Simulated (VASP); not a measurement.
Calculation: PBE GGA, VASP's PBE PAW potentials (set 64) (plane waves; VASP).

A VASP calculation is set up with these files.

File KPOINTS:
```
kpoints
0
G
 1 1 1
0 0 0
```

File POSCAR:
```
Cd32Te31
1
   13.2498873623     0.0000000000     0.0000000000
    0.0000000000    13.2498873623    -0.0000000000
   -0.0000000000    -0.0000000000    13.2498873623
Cd Te
32 31
Direct
  0.5009307388   0.0000851701   0.9993742697
  0.7495160945   0.2499996728   0.9953995502
  0.7502125918   0.9951848403   0.2502585349
  0.0003848486   0.9996619305   0.9992871064
  0.2502898559   0.2512952121   0.9996359745
  0.5002135919   0.4999273388   0.9951537263
  0.7484419394   0.7507231751   0.9998403908
  0.2494804760   0.9998970226   0.2509967532
  0.4703250468   0.2203406914   0.2209256304
  0.7793592896   0.5294135552   0.2213418231
  0.4998588890   0.9952438746   0.5006139574
  0.7788469181   0.2215706908   0.5287443265
  0.7483647815   0.0013468806   0.7500643996
  0.0003690274   0.4986288292   0.0000099751
  0.2495248824   0.7500123859   0.9996525423
  0.0049270086   0.2500210017   0.2498246527
  0.2453529851   0.5002717315   0.2498686018
  0.4998428658   0.7549139745   0.2497287448
  0.0002085651   0.0001856679   0.4990591064
  0.2452423993   0.2497190164   0.5001310914
  0.4712808034   0.5292875586   0.5293840903
  0.7503701270   0.7554188163   0.5007109772
  0.2500307600   0.9998922802   0.7504755587
  0.5000619327   0.2500462044   0.7548610024
  0.7499479192   0.5002900001   0.7552310744
  0.0002614706   0.7500639332   0.2508987166
  0.0059368023   0.5007044372   0.5005138487
  0.2504463819   0.7506992541   0.4989146731
  0.9999364121   0.2511750814   0.7510000300
  0.2499329323   0.4985613487   0.7507233848
  0.5011668859   0.7504439114   0.7511766053
  0.0003418385   0.7503921812   0.7504936788
  0.6292790412   0.1239651773   0.1243886340
  0.8758222852   0.3705672020   0.1241683707
  0.8763301965   0.1238205994   0.3700347688
  0.1267196424   0.1250577533   0.1249777652
  0.3743185707   0.3791378940   0.1242374723
  0.6203852526   0.6259948364   0.1238282447
  0.8749984676   0.8735518854   0.1252835552
  0.3742349701   0.1235936780   0.3797270269
  0.8760409674   0.6257902825   0.3793113840
  0.6214646863   0.1249930689   0.6253911400
  0.8762721067   0.3798712089   0.6260178025
  0.8744576555   0.1252704638   0.8739102824
  0.1237839765   0.6248201999   0.1253781872
  0.3749971090   0.8762735323   0.1250314535
  0.1251731207   0.3748883959   0.3749671239
  0.3739941190   0.6262264027   0.3700973151
  0.6249371380   0.8749978203   0.3751703744
  0.1235836354   0.1252986108   0.6250207388
  0.3738646695   0.3703730580   0.6262027062
  0.6286449726   0.6259590244   0.6260232951
  0.8748986587   0.8768311862   0.6252544974
  0.3751159487   0.1254786717   0.8762413281
  0.6251318225   0.3750066570   0.8749806330
  0.8748252050   0.6249626151   0.8764361825
  0.1248410392   0.8750255565   0.3752151333
  0.1269122223   0.6253926019   0.6253374468
  0.3750113541   0.8735037064   0.6250602448
  0.1248289174   0.3751746251   0.8748329649
  0.3751631294   0.6248120577   0.8740070757
  0.6252692036   0.8754276959   0.8751107823
  0.1251548546   0.8751368637   0.8751692727
```

**INCAR**
```
SYSTEM = Cd32Te31
PREC = Normal
ENCUT = 400
EDIFF = 1E-5
NELM = 100
ALGO = Fast
LREAL = Auto
LASPH = .TRUE.
ISMEAR = 0
SIGMA = 0.05
GGA = PE
LMAXMIX = 4
LWAVE = .FALSE.
LCHARG = .FALSE.
NELMIN = 4
ISYM = 0
NELECT = 569.0
ISPIN = 2
NUPDOWN = 1
MAGMOM = 63*0.0159
LORBIT = 10
IBRION = 2
ISIF = 2
NSW = 120
EDIFFG = -0.03
```

POTCAR, in this order: Cd Te (PBE.64 set). Program: vasp_gam.

Output

**OSZICAR**
```
       N       E                     dE             d eps       ncg     rms          rms(c)
DAV:   1     0.453989984665E+04    0.45399E+04   -0.24403E+05  1400   0.125E+03
DAV:   2     0.209918442515E+03   -0.43300E+04   -0.41473E+04  1536   0.349E+02
DAV:   3    -0.148301562973E+03   -0.35822E+03   -0.35434E+03  1544   0.986E+01
DAV:   4    -0.157129220683E+03   -0.88277E+01   -0.87936E+01  1568   0.138E+01
DAV:   5    -0.157340461584E+03   -0.21124E+00   -0.21115E+00  1632   0.206E+00    0.302E+01
RMM:   6    -0.149897934587E+03    0.74425E+01   -0.17320E+01  1376   0.646E+00    0.235E+01
RMM:   7    -0.149318709219E+03    0.57923E+00   -0.77781E+00  1376   0.286E+00    0.841E+00
RMM:   8    -0.149362022447E+03   -0.43313E-01   -0.46786E-01  1376   0.108E+00    0.330E+00
RMM:   9    -0.149319186949E+03    0.42835E-01   -0.62842E-02  1377   0.363E-01    0.177E+00
RMM:  10    -0.149316765120E+03    0.24218E-02   -0.86462E-02  1377   0.296E-01    0.534E-01
RMM:  11    -0.149316491096E+03    0.27402E-03   -0.67238E-03  1387   0.130E-01    0.146E-01
RMM:  12    -0.149317286084E+03   -0.79499E-03   -0.17770E-03  1416   0.571E-02    0.793E-02
RMM:  13    -0.149317709009E+03   -0.42293E-03   -0.57101E-04  1408   0.371E-02    0.389E-02
RMM:  14    -0.149317793203E+03   -0.84194E-04   -0.14527E-04  1099   0.158E-02    0.366E-02
RMM:  15    -0.149317817564E+03   -0.24361E-04   -0.31540E-05   939   0.920E-03    0.235E-02
RMM:  16    -0.149317826786E+03   -0.92225E-05   -0.26208E-05   880   0.635E-03
   1 F= -.14931783E+03 E0= -.14931783E+03  d E =-.149318E+03  mag=     1.0000
       N       E                     dE             d eps       ncg     rms          rms(c)
DAV:   1    -0.149323944653E+03   -0.61271E-02   -0.18165E+00  1488   0.210E+00    0.371E-01
RMM:   2    -0.149325540909E+03   -0.15963E-02   -0.18915E-02  1376   0.221E-01    0.829E-02
RMM:   3    -0.149325773076E+03   -0.23217E-03   -0.25754E-03  1376   0.849E-02    0.629E-02
RMM:   4    -0.149325790365E+03   -0.17288E-04   -0.40197E-04  1379   0.334E-02    0.435E-02
RMM:   5    -0.149325794922E+03   -0.45574E-05   -0.10761E-04  1137   0.165E-02    0.135E-02
RMM:   6    -0.149325797564E+03   -0.26416E-05   -0.26375E-05   913   0.686E-03
   2 F= -.14932580E+03 E0= -.14932580E+03  d E =-.797078E-02  mag=     1.0000
       N       E                     dE             d eps       ncg     rms          rms(c)
DAV:   1    -0.149327443583E+03   -0.16487E-02   -0.28525E+00  1440   0.264E+00    0.459E-01
RMM:   2    -0.149329844709E+03   -0.24011E-02   -0.28658E-02  1376   0.276E-01    0.102E-01
RMM:   3    -0.149330198628E+03   -0.35392E-03   -0.39167E-03  1376   0.106E-01    0.804E-02
RMM:   4    -0.149330222807E+03   -0.24179E-04   -0.59638E-04  1378   0.416E-02    0.546E-02
RMM:   5    -0.149330230116E+03   -0.73093E-05   -0.16427E-04  1295   0.206E-02    0.158E-02
RMM:   6    -0.149330233966E+03   -0.38505E-05   -0.37632E-05   962   0.843E-03
   3 F= -.14933023E+03 E0= -.14933023E+03  d E =-.124072E-01  mag=     1.0000
       N       E                     dE             d eps       ncg     rms          rms(c)
DAV:   1    -0.149330290463E+03   -0.60347E-04   -0.13057E-01  1448   0.565E-01    0.958E-02
RMM:   2    -0.149330401633E+03   -0.11117E-03   -0.13233E-03  1376   0.592E-02    0.213E-02
RMM:   3    -0.149330418051E+03   -0.16418E-04   -0.18059E-04  1374   0.228E-02    0.190E-02
RMM:   4    -0.149330419138E+03   -0.10875E-05   -0.28011E-05   897   0.893E-03
   4 F= -.14933042E+03 E0= -.14933042E+03  d E =-.125924E-01  mag=     1.0000
       N       E                     dE             d eps       ncg     rms          rms(c)
DAV:   1    -0.149332849662E+03   -0.24316E-02   -0.17011E+00  1408   0.206E+00    0.231E-01
RMM:   2    -0.149333942666E+03   -0.10930E-02   -0.12358E-02  1376   0.194E-01    0.578E-02
RMM:   3    -0.149334105135E+03   -0.16247E-03   -0.17047E-03  1376   0.742E-02    0.531E-02
RMM:   4    -0.149334111918E+03   -0.67835E-05   -0.25153E-04  1378   0.284E-02    0.358E-02
RMM:   5    -0.149334114019E+03   -0.21012E-05   -0.70913E-05  1179   0.144E-02
   5 F= -.14933411E+03 E0= -.14933411E+03  d E =-.369488E-02  mag=     1.0000
       N       E                     dE             d eps       ncg     rms          rms(c)
DAV:   1    -0.149335541539E+03   -0.14296E-02   -0.19150E+00  1408   0.219E+00    0.244E-01
RMM:   2    -0.149336781739E+03   -0.12402E-02   -0.14086E-02  1376   0.207E-01    0.618E-02
RMM:   3    -0.149336970722E+03   -0.18898E-03   -0.19640E-03  1376   0.796E-02    0.580E-02
RMM:   4    -0.149336979883E+03   -0.91607E-05   -0.29210E-04  1378   0.306E-02    0.386E-02
RMM:   5    -0.149336983399E+03   -0.35165E-05   -0.84129E-05  1242   0.157E-02
   6 F= -.14933698E+03 E0= -.14933698E+03  d E =-.656426E-02  mag=     1.0000
       N       E                     dE             d eps       ncg     rms          rms(c)
DAV:   1    -0.149333417938E+03    0.35619E-02   -0.76566E+00  1408   0.438E+00    0.490E-01
RMM:   2    -0.149338369558E+03   -0.49516E-02   -0.56048E-02  1376   0.413E-01    0.122E-01
RMM:   3    -0.149339110889E+03   -0.74133E-03   -0.77558E-03  1376   0.158E-01    0.114E-01
RMM:   4    -0.149339144228E+03   -0.33340E-04   -0.11502E-03  1378   0.608E-02    0.769E-02
RMM:   5    -0.149339155340E+03   -0.11112E-04   -0.33308E-04  1378   0.311E-02    0.167E-02
RMM:   6    -0.149339160743E+03   -0.54031E-05   -0.73299E-05  1056   0.121E-02
   7 F= -.14933916E+03 E0= -.14933916E+03  d E =-.874160E-02  mag=     1.0000
       N       E                     dE             d eps       ncg     rms          rms(c)
DAV:   1    -0.149339027224E+03    0.12812E-03   -0.39190E+00  1424   0.313E+00    0.340E-01
RMM:   2    -0.149341297381E+03   -0.22702E-02   -0.26445E-02  1376   0.289E-01    0.809E-02
RMM:   3    -0.149341631210E+03   -0.33383E-03   -0.36716E-03  1376   0.110E-01    0.769E-02
RMM:   4    -0.149341638739E+03   -0.75294E-05   -0.54790E-04  1378   0.418E-02    0.521E-02
RMM:   5    -0.149341643136E+03   -0.43968E-05   -0.16337E-04  1360   0.215E-02    0.130E-02
RMM:   6    -0.149341646236E+03   -0.30998E-05   -0.32831E-05   933   0.807E-03
   8 F= -.14934165E+03 E0= -.14934165E+03  d E =-.248549E-02  mag=     1.0000
```

**OUTCAR**
```
------------------------ aborting loop because EDIFF is reached ----------------------------------------
  FORCE on cell =-STRESS in cart. coord.  units (eV):
  Direction    XX          YY          ZZ          XY          YZ          ZX
  --------------------------------------------------------------------------------------
  Total       -0.1487912     -0.1571353     -0.2049968     -0.0478666      0.1136153     -0.1052080
  in kB       -0.1024829     -0.1082300     -0.1411956     -0.0329691      0.0782548     -0.0724641
  external PRESSURE =      -0.1173028 kB  Pullay stress =       0.0000000 kB
  volume of cell :     2326.14
      direct lattice vectors                 reciprocal lattice vectors
    13.249887362  0.000000000  0.000000000     0.075472340  0.000000000  0.000000000
     0.000000000 13.249887362  0.000000000     0.000000000  0.075472340  0.000000000
     0.000000000  0.000000000 13.249887362     0.000000000  0.000000000  0.075472340
  FREE ENERGIE OF THE ION-ELECTRON SYSTEM (eV)
  ---------------------------------------------------
  free  energy   TOTEN  =      -149.3416462356 eV

  energy  without entropy=     -149.3416462356  energy(sigma->0) =     -149.34164624

 total charge

# of ion       s       p       d       tot
------------------------------------------
    1        0.459   0.286   9.529  10.274
    2        0.461   0.285   9.530  10.276
    3        0.461   0.285   9.530  10.276
    4        0.459   0.282   9.530  10.272
    5        0.459   0.285   9.529  10.273
    6        0.461   0.284   9.530  10.276
    7        0.459   0.285   9.529  10.273
    8        0.459   0.285   9.529  10.273
    9        0.500   0.258   9.525  10.283
   10        0.500   0.258   9.525  10.283
   11        0.461   0.284   9.530  10.275
   12        0.500   0.258   9.525  10.283
   13        0.459   0.284   9.529  10.272
   14        0.459   0.285   9.529  10.274
   15        0.459   0.281   9.530  10.270
   16        0.461   0.285   9.530  10.276
   17        0.461   0.284   9.530  10.275
   18        0.461   0.284   9.530  10.275
   19        0.459   0.285   9.529  10.273
   20        0.461   0.284   9.530  10.276
   21        0.500   0.259   9.525  10.284
   22        0.461   0.284   9.530  10.276
   23        0.459   0.282   9.530  10.271
   24        0.461   0.284   9.530  10.275
   25        0.461   0.284   9.530  10.275
   26        0.459   0.285   9.529  10.273
   27        0.461   0.284   9.530  10.276
   28        0.459   0.284   9.529  10.272
   29        0.459   0.285   9.529  10.273
   30        0.459   0.284   9.529  10.272
   31        0.459   0.285   9.529  10.273
   32        0.459   0.281   9.530  10.270
   33        1.354   2.036   0.018   3.408
   34        1.354   2.036   0.018   3.408
   35        1.354   2.035   0.018   3.407
   36        1.352   2.040   0.017   3.409
   37        1.354   2.036   0.018   3.408
   38        1.354   2.035   0.018   3.407
   39        1.352   2.040   0.017   3.409
   40        1.354   2.036   0.018   3.408
   41        1.354   2.036   0.018   3.408
   42        1.354   2.036   0.018   3.408
   43        1.354   2.036   0.018   3.408
   44        1.352   2.039   0.017   3.408
   45        1.352   2.039   0.017   3.408
   46        1.352   2.040   0.017   3.409
   47        1.351   2.047   0.018   3.416
   48        1.354   2.035   0.018   3.407
   49        1.351   2.047   0.018   3.416
   50        1.352   2.040   0.017   3.409
   51        1.354   2.036   0.018   3.408
   52        1.354   2.036   0.018   3.408
   53        1.352   2.040   0.017   3.409
   54        1.352   2.039   0.017   3.408
   55        1.351   2.047   0.018   3.416
   56        1.352   2.040   0.017   3.409
   57        1.351   2.041   0.018   3.410
   58        1.352   2.039   0.017   3.408
   59        1.352   2.039   0.017   3.408
   60        1.351   2.040   0.018   3.410
   61        1.352   2.039   0.017   3.408
   62        1.351   2.041   0.018   3.410
   63        1.352   2.041   0.017   3.410
--------------------------------------------------
tot         56.818  72.195 305.472 434.485

 magnetization (x)

# of ion       s       p       d       tot
------------------------------------------
    1        0.009   0.000  -0.000   0.009
    2        0.012   0.001  -0.000   0.012
    3        0.012   0.001  -0.000   0.012
    4        0.011   0.000  -0.000   0.011
    5        0.009   0.000  -0.000   0.009
    6        0.012   0.001  -0.000   0.012
    7        0.009   0.000  -0.000   0.009
    8        0.009   0.000  -0.000   0.009
    9        0.009   0.000   0.000   0.010
   10        0.010   0.000   0.000   0.010
   11        0.012   0.001  -0.000   0.012
   12        0.009   0.000   0.000   0.010
   13        0.009   0.000  -0.000   0.009
   14        0.009   0.000  -0.000   0.009
   15        0.011   0.000  -0.000   0.011
   16        0.012   0.001  -0.000   0.012
   17        0.012   0.001  -0.000   0.012
   18        0.012   0.001  -0.000   0.012
...
```
(Selected blocks of OUTCAR.)

CONTCAR:
```
Cd32Te31
   1.00000000000000
    13.2498873623000009    0.0000000000000000    0.0000000000000000
     0.0000000000000000   13.2498873623000009    0.0000000000000000
     0.0000000000000000    0.0000000000000000   13.2498873623000009
  Cd              Te
    32    31
Direct
     0.5004592835117277    0.9988652575145369    0.9988067644650301
     0.7501166286120007    0.2496741727314694    0.9957971820096018
     0.7504434569098042    0.9949752253457841    0.2496968697154942
     0.0006295711681143    0.9994110059691425    0.9993549463430151
     0.2489278706385087    0.2501998971176248    0.9989612988434976
     0.4997348444896594    0.5003690325334345    0.9954887488446064
     0.7499304894666139    0.7513152039368577    0.9988749900013126
     0.2488342290374868    0.9988064445912237    0.2500655836605736
     0.4709008589022506    0.2208853244109200    0.2212070920571425
     0.7791313231773075    0.5291235814672079    0.2214291593869072
     0.4996269006120138    0.9953664524502754    0.5004039695746899
     0.7793204371462816    0.2214875387568151    0.5286340176522237
     0.7498113631216256    0.9995152811466755    0.7510797862881998
     0.0010508552944639    0.4995401949206275    0.9988849715522238
     0.2493540092570760    0.7504562046967179    0.9997263716404287
     0.0052145946690147    0.2497394192207999    0.2492604490178426
     0.2452302319895114    0.5004119659554462    0.2495667937279778
     0.4995661474369961    0.7552806907189834    0.2493707105103065
     0.0013480573589072    0.9988111584633466    0.4996320238417555
     0.2449559868499249    0.2494131205460264    0.5006455241068791
     0.4707423617704565    0.5296184706973746    0.5297315568584857
     0.7507233532702927    0.7553349164398937    0.5007758477414292
     0.2494883437441647    0.9997855813813410    0.7506362268826846
     0.4996414220553678    0.2497415985854036    0.7548871852586120
     0.7505909091713081    0.5007097381599726    0.7550802294579250
     0.0009391074725645    0.7510436889124678    0.2502261715673956
     0.0052819741299311    0.5006697646905635    0.5006218217471405
     0.2491509250358963    0.7512869515190306    0.4997664066212009
     0.0008697260601982    0.2502348858086942    0.7511524085462941
     0.2490704859277653    0.4997139592825213    0.7511835808766837
     0.5002551913032178    0.7511185397664901    0.7514284681014016
     0.0002691864165601    0.7505918690305029    0.7506143993869678
     0.6289116227043563    0.1226626237643684    0.1231115428155413
     0.8770670646396076    0.3710903658051770    0.1230820686034693
     0.8773443266531760    0.1229818515524985    0.3707324792555590
     0.1258447433679790    0.1242170767877005    0.1240832842423026
     0.3730751579728346    0.3789156525246179    0.1230763911004439
     0.6211499619730617    0.6272358239399395    0.1230960873511125
     0.8758744198126736    0.8743042940402355    0.1242928227436760
     0.3725244681821360    0.1227178548411079    0.3790522712980241
     0.8771821405347612    0.6272500532091719    0.3793701662677099
     0.6211758583557848    0.1237347799064658    0.6264659444481534
     0.8773004585401439    0.3793784556872141    0.6271948287020088
     0.8756139398919256    0.1246712581801372    0.8746318508656393
     0.1238267344082403    0.6255431427901826    0.1243898105513300
     0.3742566615502104    0.8762344010232141    0.1240899351213977
     0.1250865517950252    0.3750140257393493    0.3751025350257542
     0.3731426285778185    0.6271735530856407    0.3710170257865977
     0.6250280972054445    0.8749781856260802    0.3751661148932099
     0.1237630398962913    0.1243596515946152    0.6259733950249965
     0.3729432095636240    0.3710719682058328    0.6270060892832113
     0.6290282870769429    0.6274120362697144    0.6272935038413003
     0.8757700398270838    0.8765056640898041    0.6259666390530123
     0.3744730022235046    0.1244099464731208    0.8760276312602244
     0.6251295097513559    0.3751358413077490    0.8751406752255806
     0.8757997151347040    0.6258552690140354    0.8763359695719859
     0.1250294911464279    0.8749443420582380    0.3749379102245621
     0.1261083540375440    0.6260067714865527    0.6259907448615255
     0.3743563051803697    0.8743004445308317    0.6260053220074603
     0.1249899364932590    0.3750084421066074    0.8750989485861062
     0.3742673986298864    0.6257507370524483    0.8744144469134563
     0.6251318930479806    0.8752605310006758    0.8749789195948670
     0.1250568557188410    0.8749988197384839    0.8749910893938393
```

The cell is charged, with a uniform compensating background. The supercell is sampled at Γ alone, which is coarse: total energies, pressure and levels can be off, energies of defects by several tenths of an eV.

The cell is a supercell with a defect, built from CdTe (zinc blende): vac_Te, charge +1. The unpaired electron isn't held at the vacancy: the moments are about 0.01 μB on every Cd listed, the vacancy's neighbours (Cd 9, 10 and 12) included. The run thus describes a 2+ vacancy with an electron spread out in the conduction band, not a localised 1+ state, and its energy shouldn't be taken for that of one.
